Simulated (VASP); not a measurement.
Given:

```
CELL_PARAMETERS angstrom
      3.71378     0.07428     0.00000
      0.07428     3.71378     0.00000
      0.00000     0.00000     3.71378
ATOMIC_POSITIONS crystal
  Cu 0.00000 0.50000 0.50000
  Cu 0.50000 0.00000 0.50000
  Cu 0.50000 0.50000 0.00000
  Au 0.00000 0.00000 0.00000
```

All values below come from PBEsol GGA, VASP's PBE PAW potentials (set 64) (plane waves; VASP 6.6.1). Run with 480 eV cut-off, 8×8×8 Γ-centred mesh, first-order Methfessel-Paxton smearing of 0.10 eV, potentials Cu Au.

Q: Give the stress tensor in GPa (positive for a compressed cell).

A: 
```
 0.67  -2.87   0.00
-2.87   0.67   0.00
 0.00   0.00   0.22
```
The pressure is its mean diagonal, 0.52 GPa.

The compound is Cu3Au in the L1_2 structure. This cell was strained or had an atom moved on purpose.
